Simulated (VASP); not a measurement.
Shape and ions are relaxed at each volume.

Energy against volume of IrO$_{2}$ (rutile). Method: RPBE GGA, VASP's PBE PAW potentials (set 64) (plane waves; VASP 6.6.1).

| V (Å³/atom) | E (eV/atom) |
|---|---|
| 10.505 | -6.51872 |
| 10.841 | -6.54592 |
| 11.176 | -6.55474 |
| 11.511 | -6.54809 |
| 11.847 | -6.52853 |

### Question
Fit a third-order Birch-Murnaghan equation of state.

### Answer

| Property | Result |
|---|---|
| volume per atom | 11.19 Å³/atom |
| bulk modulus | 244 GPa |
| pressure derivative of the bulk modulus | 4.88 |

The compound is IrO2 in the rutile structure. It was relaxed first, which changed the volume by +5 %.
